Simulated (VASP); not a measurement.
All values below come from LDA (Ceperley-Alder, Perdew-Zunger), VASP's LDA PAW potentials (set 64) (plane waves; VASP 6.6.1).

VASP ran on this input.

### KPOINTS
```
Automatic mesh
0
Gamma
7 7 7
0 0 0
```

INCAR:
```
ALGO = Normal
EDIFF = 1E-6
ENCUT = 400
ISIF = 2
ISMEAR = -1
LASPH = .TRUE.
LCHARG = .FALSE.
LMAXMIX = 6
LREAL = .FALSE.
LWAVE = .FALSE.
NELM = 100
PREC = Accurate
SIGMA = 0.136
SYSTEM = WN
```

File POSCAR:
```
WN
1
    0.0000000000     2.0650000000     2.0650000000
    2.0650000000     0.0000000000     2.0650000000
    2.0650000000     2.0650000000     0.0000000000
N W
1 1
Direct
  0.5000000000   0.5000000000   0.5000000000
  0.0000000000   0.0000000000   0.0000000000
```

POTCAR, in this order: N W_sv (LDA.64 set). Program: vasp_std.

The resulting files:

OSZICAR:
```
       N       E                     dE             d eps       ncg     rms          rms(c)
DAV:   1     0.108427843414E+03    0.10843E+03   -0.88666E+03   528   0.139E+03
DAV:   2    -0.219518175625E+02   -0.13038E+03   -0.12791E+03   590   0.372E+02
DAV:   3    -0.256087337291E+02   -0.36569E+01   -0.36316E+01   615   0.613E+01
DAV:   4    -0.256413277968E+02   -0.32594E-01   -0.32398E-01   600   0.520E+00
DAV:   5    -0.256414679003E+02   -0.14010E-03   -0.14010E-03   613   0.400E-01    0.410E+01
DAV:   6    -0.228719824944E+02    0.27695E+01   -0.12700E+01   590   0.356E+01    0.158E+01
DAV:   7    -0.227770498853E+02    0.94933E-01   -0.35851E-01   535   0.609E+00    0.103E+01
DAV:   8    -0.227464396763E+02    0.30610E-01   -0.65237E-02   610   0.243E+00    0.145E+00
DAV:   9    -0.227440808104E+02    0.23589E-02   -0.56552E-03   570   0.585E-01    0.265E-01
DAV:  10    -0.227439500271E+02    0.13078E-03   -0.37944E-04   605   0.243E-01    0.150E-01
DAV:  11    -0.227439281449E+02    0.21882E-04   -0.17389E-04   580   0.102E-01    0.379E-02
DAV:  12    -0.227439257761E+02    0.23688E-05   -0.16025E-05   570   0.332E-02    0.105E-02
DAV:  13    -0.227439256669E+02    0.10913E-06   -0.33240E-07   275   0.553E-03
   1 F= -.22743926E+02 E0= -.22715468E+02  d E =-.569156E-01
```

### OUTCAR
```
------------------------ aborting loop because EDIFF is reached ----------------------------------------
  FORCE on cell =-STRESS in cart. coord.  units (eV):
  Direction    XX          YY          ZZ          XY          YZ          ZX
  --------------------------------------------------------------------------------------
  Total        6.4352877      6.4352877      6.4352877      0.0000000     -0.0000000      0.0000000
  in kB      585.4480843    585.4480843    585.4480843      0.0000000     -0.0000000      0.0000000
  external PRESSURE =     585.4480843 kB  Pullay stress =       0.0000000 kB
  volume of cell :       17.61
      direct lattice vectors                 reciprocal lattice vectors
     0.000000000  2.065000000  2.065000000    -0.242130751  0.242130751  0.242130751
     2.065000000  0.000000000  2.065000000     0.242130751 -0.242130751  0.242130751
     2.065000000  2.065000000  0.000000000     0.242130751  0.242130751 -0.242130751
 POSITION                                       TOTAL-FORCE (eV/Angst)
 -----------------------------------------------------------------------------------
      2.06500      2.06500      2.06500         0.000000      0.000000      0.000000
      0.00000      0.00000      0.00000        -0.000000     -0.000000     -0.000000
 -----------------------------------------------------------------------------------
    total drift:                                0.000000     -0.000000      0.000000
  FREE ENERGIE OF THE ION-ELECTRON SYSTEM (eV)
  ---------------------------------------------------
  free  energy   TOTEN  =       -22.7439256669 eV

  energy  without entropy=      -22.6870100508  energy(sigma->0) =      -22.71546786
```
(Selected blocks of OUTCAR.)

At this cut-off the stress carries a Pulay error, which pulls relaxed volumes low.

The structure comes from a measured WN entry (Fm-3m) of the Crystallography Open Database, whose conditions weren't checked. The cell was not relaxed at this level. The k-mesh is coarse (spacing up to 0.38 per Å, 2π included), so the numbers may not be converged in it. The electron count is odd and the run is not spin-polarised, which forces a metal. VASP warned that the highest band is occupied, so more bands are needed.
